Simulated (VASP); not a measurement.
# Mg₆CoSi: restarted molecular dynamics, 2 variants

Mg₆CoSi, Amm2 (no. 38), 8 atoms in the cell. PBE, molecular dynamics; PAW potentials Co, Si, Mg (PBE set).

| Restart from | Temperature at the end (K) | The same without a restart (K) | Potential energy at the end (eV/atom) | The same without a restart (eV/atom) | Electronic steps in the first step after the restart | Time (s) |
|---|---|---|---|---|---|---|
| CONTCAR with velocities, WAVECAR read | 861.0 | 861.0 | -2.43383 | -2.43383 | 14 | 323 |
| CONTCAR with velocities, no WAVECAR | 861.0 | 861.0 | -2.43383 | -2.43383 | 19 | 329 |

Limits: 120 fs of 8 atoms are too short for converged averages; the cell is only 4.6 Å across, so each atom moves in step with near copies of itself.

## Input of the first row

INCAR.step1:
```
SYSTEM = Mg6CoSi
  GGA = PE
  PREC = Normal
  ENCUT = 270
  EDIFF = 1E-6
  NELMIN = 4
  NELM = 60
  ALGO = Fast
  LREAL = Auto
  LASPH = .TRUE.
  ISMEAR = -1
  SIGMA = 0.05
  ISYM = 0
  LWAVE = .TRUE.
  LCHARG = .FALSE.
  ISPIN = 2
  MAGMOM = 2 0 0 0 0 0 0 0
  IBRION = 0
  NSW = 30
  POTIM = 2.0
  TEBEG = 1000
  ISIF = 2
  RANDOM_SEED = 587988 0 0
  MDALGO = 2
  SMASS = 0
  KPAR = 2
```

INCAR.step2, as INCAR.step1 but for:
```
- LWAVE = .TRUE.
+ LWAVE = .FALSE.
```

KPOINTS:
```
k-points
0
Gamma
  3 2 2
```

POSCAR.step1:
```
Mg6CoSi
1.0
    4.5899820000      0.0000000000      0.0000000000
    0.0000000000      3.1001105000      5.2489095000
    0.0000000000     -3.1001105000      5.2489095000
Co Si Mg
1 1 6
Direct
    0.0000000000      0.8103980000      0.8103980000
    0.5000000000      0.6850920000      0.6850920000
    0.5000000000      0.1652720000      0.1652720000
    0.5000000000      0.6735730000      0.1403210000
    0.5000000000      0.1403210000      0.6735730000
    0.0000000000      0.3370910000      0.3370910000
    0.0000000000      0.8317730000      0.3564790000
    0.0000000000      0.3564790000      0.8317730000
```

Commands (each step's output is kept before the next begins):
```
cat potpaw_PBE.64/Co/POTCAR potpaw_PBE.64/Si/POTCAR potpaw_PBE.64/Mg/POTCAR > POTCAR
cp INCAR.step1 INCAR
cp POSCAR.step1 POSCAR
mpirun -np 2 vasp_std > vasp.out
cp CONTCAR POSCAR
cp INCAR.step2 INCAR
mpirun -np 2 vasp_std > vasp.out
```

Changes of the last row against the first:
```
(step 1)
- LWAVE = True
+ LWAVE = False
```

VASP 6.6.1 took 323 s on 2 cores (Intel Xeon 6975P-C (Granite Rapids)), a shared host.
